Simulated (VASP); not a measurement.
# Which face does Na expose?, part 3 of 4

How do surface energy, work function and relaxation of Na depend on the face?

VASP 6.6.1; PBEsol; plane waves and PAW (Na).

So far. Step 4 (Relaxing the slab, 7 atoms, face Na(110)): The start already met the threshold, so nothing moved, which says little where the restoring forces are soft. Step 5 (Potential and states of the slab, 7 atoms, face Na(110)): The vacuum level lies 2.83 eV above the Fermi level at the upper face; both faces agree, as the slab has next to no dipole.

## (6) Relaxing the slab, 9 atoms, face Na(100)

System of this step: Na(100). The cell holds 9 atoms: 9 Na. Its edges and angles: a = 4.169 Å, b = 4.169 Å, c = 31.674 Å, α = 90.0°, β = 90.0°, γ = 90.0°. It derives from Na. 9 layers of bcc Na, cut at this functional's lattice. Vacuum lies along c.

The input, INCAR:

```
SYSTEM = Na
PREC = Normal
ENCUT = 320
EDIFF = 1E-05
NELM = 120
ISMEAR = 1
SIGMA = 0.15
LREAL = .FALSE.
ALGO = Fast
GGA = PS
NBANDS = 13
LORBIT = 11
LWAVE = .FALSE.
LCHARG = .FALSE.
KPAR = 4
IBRION = 2
NSW = 40
ISIF = 2
EDIFFG = -0.03
POTIM = 0.4
MAXMIX = 40
```

The input, POSCAR:

```
Na
1.0
    4.1686154476      0.0000000000      0.0000000000
    0.0000000000      4.1686154476      0.0000000000
    0.0000000000      0.0000000000     31.6744617904
Na
9
Direct
    0.0000000000      0.0000000000      0.2367838200
    0.5000000000      0.5000000000      0.3025878600
    0.0000000000      0.0000000000      0.3683919100
    0.5000000000      0.5000000000      0.4341959500
    0.0000000000      0.0000000000      0.5000000000
    0.5000000000      0.5000000000      0.5658040500
    0.0000000000      0.0000000000      0.6316080900
    0.5000000000      0.5000000000      0.6974121400
    0.0000000000      0.0000000000      0.7632161800
```

The input, KPOINTS:

```
Automatic mesh
0
Gamma
7 7 1
0 0 0
```

PAW data sets: Na (PBE family, release 64).

Command:

```
mpirun -np 4 vasp_std
```

Output:

```text
[banner, memory and clock lines left out]
running    4 mpi-ranks, on    1 nodes
 distrk:  each k-point on    1 cores,    4 groups
 distr:  one band on    1 cores,    1 groups

 POSCAR found type information on POSCAR Na
 POSCAR found :  1 types and       9 ions
 [... a notice as in an earlier step ...]

 LDA part: xc-table for (Slater+PW92), standard interpolation
 POSCAR, INCAR and KPOINTS ok, starting setup
 FFT: planning ... GRIDC
 FFT: planning ... GRID_SOFT
 FFT: planning ... GRID
 WAVECAR not read
 entering main loop
       N       E                     dE             d eps       ncg     rms          rms(c)
DAV:   1    -0.264241043479E+01   -0.26424E+01   -0.13127E+03   260   0.246E+02
DAV:   2    -0.119369892089E+02   -0.92946E+01   -0.88045E+01   336   0.393E+01
DAV:   3    -0.124034592017E+02   -0.46647E+00   -0.45015E+00   356   0.866E+00
DAV:   4    -0.124219062141E+02   -0.18447E-01   -0.18441E-01   394   0.187E+00
DAV:   5    -0.124225569359E+02   -0.65072E-03   -0.65071E-03   401   0.366E-01    0.106E+00
RMM:   6    -0.123130324016E+02    0.10952E+00   -0.12394E-01   260   0.564E-01    0.102E+00
RMM:   7    -0.120723211061E+02    0.24071E+00   -0.22931E-02   261   0.323E-01    0.473E-01
RMM:   8    -0.120310436477E+02    0.41277E-01   -0.43204E-02   260   0.410E-01    0.194E-01
RMM:   9    -0.120306371795E+02    0.40647E-03   -0.77871E-03   261   0.287E-01    0.884E-02
RMM:  10    -0.120282480596E+02    0.23891E-02   -0.37570E-03   261   0.186E-01    0.427E-02
RMM:  11    -0.120302056177E+02   -0.19576E-02   -0.23904E-03   261   0.141E-01    0.269E-02
RMM:  12    -0.120301742972E+02    0.31321E-04   -0.48669E-04   272   0.785E-02    0.142E-02
RMM:  13    -0.120301446167E+02    0.29680E-04   -0.45313E-04   258   0.598E-02    0.111E-02
RMM:  14    -0.120301629529E+02   -0.18336E-04   -0.77620E-05   258   0.356E-02    0.649E-03
RMM:  15    -0.120303213680E+02   -0.15842E-03   -0.55413E-05   249   0.270E-02    0.346E-03
RMM:  16    -0.120303453327E+02   -0.23965E-04   -0.12235E-05   210   0.162E-02    0.281E-03
RMM:  17    -0.120303921122E+02   -0.46779E-04   -0.11297E-05   206   0.124E-02    0.950E-04
RMM:  18    -0.120303984608E+02   -0.63486E-05   -0.20977E-06   181   0.763E-03
   1 F= -.12030398E+02 E0= -.12032089E+02  d E =-.120304E+02
 curvature:   0.00 expect dE= 0.000E+00 dE for cont linesearch  0.000E+00
 trial: gam= 0.00000 g(F)=  0.590E-04 g(S)=  0.000E+00 ort = 0.000E+00 (trialstep = 0.100E+01)
 search vector abs. value=  0.590E-04
 reached required accuracy - stopping structural energy minimisation
```

Elapsed: 10 s, on 4 MPI ranks of AMD EPYC 7R43, shared host; peak memory 0.69 GiB; 37 s of CPU time.

Parts of OUTCAR (step 6):

```text
   k-points           NKPTS =     10   k-points in BZ     NKDIM =     10   number of bands    NBANDS=     13

   ENCUT  =  320.0 eV  23.52 Ry    4.85 a.u.   6.08  6.08 46.20*2*pi/ulx,y,z

   NELECT =       9.0000    total number of electrons

 E-fermi :  -0.7224

 k-point     1 :       0.0000    0.0000    0.0000
  band No.  band energies     occupation
    ...
      2      -3.6579      2.00000
      3      -3.2157      2.00000
      4      -2.6184      2.00000
      5      -1.9009      2.00000
      6      -1.0934      2.00261
      7      -0.2633     -0.00013
      8       0.5650     -0.00000
      9       1.3056     -0.00000
     10       2.1070     -0.00000
     11       2.1078     -0.00000
    ...

  Total       -0.6520293     -0.6520293      0.0898253      0.0000000      0.0000000     -0.0000000
  in kB       -1.8979500     -1.8979500      0.2614667      0.0000000      0.0000000     -0.0000000
  external PRESSURE =      -1.1781445 kB  Pullay stress =       0.0000000 kB

 POSITION                                       TOTAL-FORCE (eV/Angst)
 -----------------------------------------------------------------------------------
      0.00000      0.00000      7.50000        -0.000000     -0.000000     -0.019129
      2.08431      2.08431      9.58431        -0.000000     -0.000000      0.005270
      0.00000      0.00000     11.66862         0.000000     -0.000000      0.019014
      2.08431      2.08431     13.75292        -0.000000      0.000000      0.003021
      0.00000      0.00000     15.83723        -0.000000     -0.000000     -0.000000
      2.08431      2.08431     17.92154        -0.000000     -0.000000     -0.003021
      0.00000      0.00000     20.00585        -0.000000     -0.000000     -0.019014
      2.08431      2.08431     22.09015         0.000000      0.000000     -0.005270
      0.00000      0.00000     24.17446         0.000000     -0.000000      0.019129
 -----------------------------------------------------------------------------------
    total drift:                               -0.000000     -0.000000      0.000000

  FREE ENERGIE OF THE ION-ELECTRON SYSTEM (eV)
  ---------------------------------------------------
  free  energy   TOTEN  =       -12.0303984608 eV

  energy  without entropy=      -12.0354692206  energy(sigma->0) =      -12.03208871

[... 1 part as in an earlier step ...]

[... 15 further parts left out ...]
```

The run keeps the 16 symmetry operations of its start, so it cannot find a distortion of lower symmetry.

Hardly anything moved in the relaxation; the energy changed by under 0.2 meV an atom.

This step gave:

```
electronic cycles       : 18
electrons               : 9
free energy (TOTEN)     : -12.03 eV
energy at zero smearing : -12.03 eV
Fermi energy            : -0.7224 eV
```

The start already met the threshold, so nothing moved, which says little where the restoring forces are soft.

## (7) Potential and states of the slab, 9 atoms, face Na(100)

The input, INCAR:

```
SYSTEM = Na
PREC = Normal
ENCUT = 320
EDIFF = 1E-06
NELM = 120
ISMEAR = 1
SIGMA = 0.15
LREAL = .FALSE.
ALGO = Fast
GGA = PS
NBANDS = 13
LORBIT = 11
LWAVE = .FALSE.
LCHARG = .TRUE.
KPAR = 4
IDIPOL = 3
LDIPOL = .TRUE.
DIPOL = 0.5 0.5 0.5
LVHAR = .TRUE.
LVACPOTAV = .TRUE.
NEDOS = 1500
```

POSCAR is that of step 6.

KPOINTS is that of step 6.

Command:

```
mpirun -np 4 vasp_std
```

Output:

```text
[... set-up lines as in an earlier step ...]
 entering main loop
       N       E                     dE             d eps       ncg     rms          rms(c)
DAV:   1    -0.264241043473E+01   -0.26424E+01   -0.13127E+03   260   0.246E+02
[... 1 cycle as in an earlier step ...]
DAV:   3    -0.124034592016E+02   -0.46647E+00   -0.45015E+00   356   0.866E+00
DAV:   4    -0.124219062140E+02   -0.18447E-01   -0.18441E-01   394   0.187E+00
[... 1 cycle as in an earlier step ...]
RMM:   6    -0.123130324016E+02    0.10952E+00   -0.12394E-01   321   0.564E-01    0.102E+00
RMM:   7    -0.120720998086E+02    0.24093E+00   -0.43489E-02   285   0.378E-01    0.473E-01
RMM:   8    -0.120308071236E+02    0.41293E-01   -0.38306E-02   290   0.401E-01    0.193E-01
RMM:   9    -0.120307546437E+02    0.52480E-04   -0.85791E-03   294   0.285E-01    0.880E-02
RMM:  10    -0.120282833291E+02    0.24713E-02   -0.37761E-03   299   0.184E-01    0.430E-02
RMM:  11    -0.120302817087E+02   -0.19984E-02   -0.24580E-03   302   0.139E-01    0.295E-02
RMM:  12    -0.120301873487E+02    0.94360E-04   -0.49180E-04   310   0.777E-02    0.160E-02
RMM:  13    -0.120301718177E+02    0.15531E-04   -0.50310E-04   311   0.605E-02    0.113E-02
RMM:  14    -0.120301799850E+02   -0.81672E-05   -0.84409E-05   340   0.363E-02    0.666E-03
RMM:  15    -0.120303074849E+02   -0.12750E-03   -0.44288E-05   309   0.243E-02    0.343E-03
RMM:  16    -0.120303371806E+02   -0.29696E-04   -0.12131E-05   316   0.152E-02    0.208E-03
RMM:  17    -0.120303938249E+02   -0.56644E-04   -0.11491E-05   322   0.122E-02    0.902E-04
RMM:  18    -0.120303996084E+02   -0.57836E-05   -0.18737E-06   271   0.690E-03    0.493E-04
RMM:  19    -0.120304048607E+02   -0.52523E-05   -0.72720E-07   251   0.412E-03    0.494E-04
RMM:  20    -0.120304051519E+02   -0.29113E-06   -0.34420E-07   220   0.291E-03
 [... a notice as in an earlier step ...]

   1 F= -.12030405E+02 E0= -.12032096E+02  d E =0.507242E-02
```

Run time: 13 s. Hardware: 4 MPI ranks; peak memory 0.69 GiB; 50 s of CPU time.

Parts of OUTCAR (step 7):

```text
   NELECT =       9.0000    total number of electrons

 E-fermi :  -0.7220

 k-point     1 :       0.0000    0.0000    0.0000
  band No.  band energies     occupation
    ...
      2      -3.6574      2.00000
      3      -3.2153      2.00000
      4      -2.6180      2.00000
      5      -1.9005      2.00000
      6      -1.0931      2.00260
      7      -0.2629     -0.00013
      8       0.5652     -0.00000
      9       1.3112     -0.00000
     10       2.1080     -0.00000
     11       2.1374     -0.00000
    ...

  Total       -0.6524225     -0.6524225      0.0890122      0.0000000      0.0000000      0.0000000
  in kB       -1.8990945     -1.8990945      0.2591000      0.0000000      0.0000000      0.0000000
  external PRESSURE =      -1.1796963 kB  Pullay stress =       0.0000000 kB

 POSITION                                       TOTAL-FORCE (eV/Angst)
 -----------------------------------------------------------------------------------
      0.00000      0.00000      7.50000         0.000000      0.000000     -0.019152
      2.08431      2.08431      9.58431         0.000000     -0.000000      0.005227
      0.00000      0.00000     11.66862         0.000000     -0.000000      0.019022
      2.08431      2.08431     13.75292         0.000000      0.000000      0.003047
      0.00000      0.00000     15.83723         0.000000      0.000000     -0.000000
      2.08431      2.08431     17.92154        -0.000000     -0.000000     -0.003047
      0.00000      0.00000     20.00585         0.000000      0.000000     -0.019022
      2.08431      2.08431     22.09015         0.000000      0.000000     -0.005227
      0.00000      0.00000     24.17446         0.000000      0.000000      0.019152
 -----------------------------------------------------------------------------------
    total drift:                                0.000000     -0.000000      0.000000

  FREE ENERGIE OF THE ION-ELECTRON SYSTEM (eV)
  ---------------------------------------------------
  free  energy   TOTEN  =       -12.0304051519 eV

  energy  without entropy=      -12.0354775687  energy(sigma->0) =      -12.03209596

 vacuum level on the upper side and lower side of the slab         2.021         2.021

[... 10 parts as in an earlier step ...]

[... 8 further parts left out ...]
```

This step gave:

| Property | Result |
| --- | --- |
| electronic cycles | 20 |
| Fermi energy | -0.722 eV |
| vacuum levels | 2.021, 2.021 eV |
| work functions of the upper and lower face | 2.743, 2.743 eV |

The planar average of the electrostatic potential oscillates, so the rows of the table below give means over windows of 2.04 Å about each position, cut where the curve ends. Its maxima inside the range that stand out by 2 % of the span (Å: eV): 8.6: 0.869, 10.6: 0.844, 12.7: 0.906, 14.8: 0.918, 16.9: 0.918, 19.0: 0.906, 21.0: 0.844, 23.1: 0.869. Its minima: 7.5: -2.31, 9.6: -2.15, 11.7: -2.15, 13.8: -2.09, 15.8: -2.13, 17.9: -2.09, 20.0: -2.15, 22.1: -2.15, 24.2: -2.31.

Zero at the Fermi level. Planar average of the electrostatic potential against height; means over each step:

height (Å), planar average of the electrostatic potential (eV) and a bar from the least value:
```
     1.02       2.74 ##############################
     3.06       2.74 ##############################
     5.10       2.52 ############################
     7.14      -0.44 ##
     9.18      -0.61 
    11.22      -0.61 
    13.26      -0.55 #
    15.30      -0.56 #
    17.34      -0.54 #
    19.38      -0.56 #
    21.42      -0.60 
    23.46      -0.63 
    25.50       1.43 ##################
    27.54       2.70 ##############################
    29.58       2.74 ##############################
```

Density of states in the PAW spheres, an atom over height of the layer and energy from the Fermi level.

Ten even steps from '_' (0.0000 states/eV) to '@' (0.0892 states/eV), each cell a mean:
```
@@%%%%%%%%%%%%%%@@
++******==******++
**==++++++++++==**
++++====**====++++
++++++==--==++++++
==++==++++++==++==
::--::::::::::--::
::==----==----==::
..::::::..::::::..
____..........____
__________________
__________________
__________________
__________________
__________________
__________________
__________________
__________________
__________________
__________________
__________________
__________________
```
Columns: height of the layer (Å) from 7.5 to 24.2; rows upwards: energy from the Fermi level (eV) from -7.9 to 0.5.

Valence density in the ca plane at fractional y = 0.000, with atoms of Na within 0.2 Å of it. It is the smooth field of the valence electrons, not physical close to the nuclei.

Values in units of 1e-2 e/Å³, 6 rows by 16 columns, each cell a mean:
```
3.0 2.7 1.3 1.8 3.0 2.9 1.5 1.5 2.9 3.1 1.8 1.0 1.0 0.3 0.1 0.0
3.0 3.0 2.5 2.7 3.0 3.0 2.6 2.6 3.0 3.2 2.9 2.0 1.1 0.3 0.1 0.0
3.0 3.0 3.0 3.0 3.0 3.0 3.0 3.0 3.0 3.1 3.1 2.2 1.0 0.3 0.1 0.0
3.0 3.0 3.0 3.0 3.0 3.0 3.0 3.0 3.0 3.1 3.1 2.2 1.0 0.3 0.1 0.0
3.0 3.0 2.1 2.5 3.0 3.0 2.3 2.3 3.0 3.2 2.6 1.7 1.1 0.3 0.1 0.0
3.0 2.7 1.2 1.6 3.0 2.8 1.3 1.3 2.8 3.1 1.6 0.9 1.0 0.3 0.1 0.0
```
Columns run along c (16.0 Å, from fractional 0.42 to 0.92 of the cell), rows up along a (4.2 Å). Atoms in or near the plane, at fractional coordinates: Na at (0.50, 0.00), Na at (0.63, 0.00), Na at (0.76, 0.00).

The map of layer states is cut here 0.5 eV above the Fermi level, so it leaves out the states above that.

The vacuum level lies 2.74 eV above the Fermi level at the upper face; both faces agree, as the slab has next to no dipole.

The program found no field-free point at its default tolerance, but its printed level agrees with the flat part of the planar average.

On this mesh the fine structure of the density of states is sampling noise, and high empty states may be cut by the number of bands.

## (8) Relaxing the slab, 11 atoms, face Na(111)

System of this step: Na(111). The cell holds 11 atoms: 11 Na. Its edges and angles: a = 5.895 Å, b = 5.895 Å, c = 27.034 Å, α = 90.0°, β = 90.0°, γ = 60.0°. It derives from Na. 11 layers of bcc Na, cut at this functional's lattice. Vacuum lies along c.

The input, INCAR:

```
SYSTEM = Na
PREC = Normal
ENCUT = 320
EDIFF = 1E-05
NELM = 120
ISMEAR = 1
SIGMA = 0.15
LREAL = .FALSE.
ALGO = Fast
GGA = PS
NBANDS = 16
LORBIT = 11
LWAVE = .FALSE.
LCHARG = .FALSE.
KPAR = 4
IBRION = 2
NSW = 40
ISIF = 2
EDIFFG = -0.03
POTIM = 0.4
MAXMIX = 40
```

The input, POSCAR:

```
Na
1.0
    5.8953125023      0.0000000000      0.0000000000
    2.9476562512      5.1054903903      0.0000000000
    0.0000000000      0.0000000000     27.0337562541
Na
11
Direct
    0.6666666700      0.6666666700      0.2774309200
    0.0000000000      0.0000000000      0.3219447400
    0.3333333300      0.3333333300      0.3664585500
    0.6666666700      0.6666666700      0.4109723700
    0.0000000000      0.0000000000      0.4554861800
    0.3333333300      0.3333333300      0.5000000000
    0.6666666700      0.6666666700      0.5445138200
    0.0000000000      0.0000000000      0.5890276300
    0.3333333300      0.3333333300      0.6335414500
    0.6666666700      0.6666666700      0.6780552600
    0.0000000000      0.0000000000      0.7225690800
```

The input, KPOINTS:

```
Automatic mesh
0
Gamma
6 6 1
0 0 0
```

Command:

```
mpirun -np 4 vasp_std
```

Output:

```text
[banner, memory and clock lines left out]
running    4 mpi-ranks, on    1 nodes
[...]
[... a notice as in an earlier step ...]

 LDA part: xc-table for (Slater+PW92), standard interpolation
 POSCAR, INCAR and KPOINTS ok, starting setup
[...]
entering main loop
       N       E                     dE             d eps       ncg     rms          rms(c)
DAV:   1    -0.293493812110E+01   -0.29349E+01   -0.14916E+03   224   0.245E+02
DAV:   2    -0.143381134161E+02   -0.11403E+02   -0.10520E+02   312   0.370E+01
DAV:   3    -0.149408640227E+02   -0.60275E+00   -0.59482E+00   304   0.922E+00
DAV:   4    -0.149696805021E+02   -0.28816E-01   -0.28809E-01   368   0.208E+00
[...]
RMM:  16    -0.142694796843E+02   -0.39047E-04   -0.28415E-05   196   0.200E-02    0.176E-03
RMM:  17    -0.142695294392E+02   -0.49755E-04   -0.75063E-06   167   0.121E-02    0.579E-04
RMM:  18    -0.142695366153E+02   -0.71761E-05   -0.33804E-06   162   0.865E-03
   1 F= -.14269537E+02 E0= -.14273533E+02  d E =-.142695E+02
[... from here on, the cycles between the ionic steps are left out ...]
   2 F= -.14270675E+02 E0= -.14274694E+02  d E =-.113834E-02
   3 F= -.14273929E+02 E0= -.14277999E+02  d E =-.439272E-02
   4 F= -.14279720E+02 E0= -.14283873E+02  d E =-.101836E-01
   5 F= -.14288329E+02 E0= -.14292550E+02  d E =-.187923E-01
   6 F= -.14292929E+02 E0= -.14297047E+02  d E =-.233920E-01
   7 F= -.14293422E+02 E0= -.14297591E+02  d E =-.238856E-01
   8 F= -.14295814E+02 E0= -.14299974E+02  d E =-.239213E-02
   9 F= -.14299003E+02 E0= -.14303172E+02  d E =-.558084E-02
[...]
reached required accuracy - stopping structural energy minimisation
```

It took 50 s on 4 MPI ranks; peak memory 1.2 GiB.

From OUTCAR (step 8):

```text
  Total       -0.1581891     -0.1581891     -0.3968894     -0.0000000      0.0000000     -0.0000000
  in kB       -0.3114844     -0.3114844     -0.7815007     -0.0000000      0.0000000     -0.0000000
  external PRESSURE =      -0.4681565 kB  Pullay stress =       0.0000000 kB

 POSITION                                       TOTAL-FORCE (eV/Angst)
 -----------------------------------------------------------------------------------
      5.89531      3.40366      7.64071        -0.000000     -0.000000      0.006308
      0.00000      0.00000      8.84630         0.000000     -0.000000      0.011788
      2.94766      1.70183      9.77228        -0.000000      0.000000      0.015121
      5.89531      3.40366     11.11964        -0.000000      0.000000     -0.000493
      0.00000      0.00000     12.36562         0.000000      0.000000     -0.004631
      2.94766      1.70183     13.51688        -0.000000      0.000000      0.000000
      5.89531      3.40366     14.66814        -0.000000     -0.000000      0.004631
      0.00000      0.00000     15.91412         0.000000      0.000000      0.000493
      2.94766      1.70183     17.26147         0.000000      0.000000     -0.015121
      5.89531      3.40366     18.18745        -0.000000      0.000000     -0.011788
      0.00000      0.00000     19.39304         0.000000      0.000000     -0.006308
 -----------------------------------------------------------------------------------
    total drift:                                0.000000      0.000000     -0.000001

  FREE ENERGIE OF THE ION-ELECTRON SYSTEM (eV)
  ---------------------------------------------------
  free  energy   TOTEN  =       -14.2990030229 eV

  energy  without entropy=      -14.3115104843  energy(sigma->0) =      -14.30317218

[... 1 part as in an earlier step ...]

[... 3 further parts left out ...]
[key lines of the parts left out:]
E-fermi :  -0.8692
```

The run keeps the 12 symmetry operations of its start, so it cannot find a distortion of lower symmetry.

(Part 3 of 4 ends here.)

[Lines on the potential files, build, host, timing and source positions are cut from VASP's logs without a mark.]

[Logs are printed without paths, hosts, clocks, repeated set-up lines and the standing remarks that a program may print on its own settings, such as how far it seeks lower states.]

[Hosts, paths, dates, database ids (printed as entryN), source tags and the programs' standing remarks are cut or masked in the printed files.]

[Runs that stopped without an error message from VASP are left out.]

[In band tables of VASP the shares of atoms and orbitals are scaled to a sum of 1 inside the atoms' spheres.]
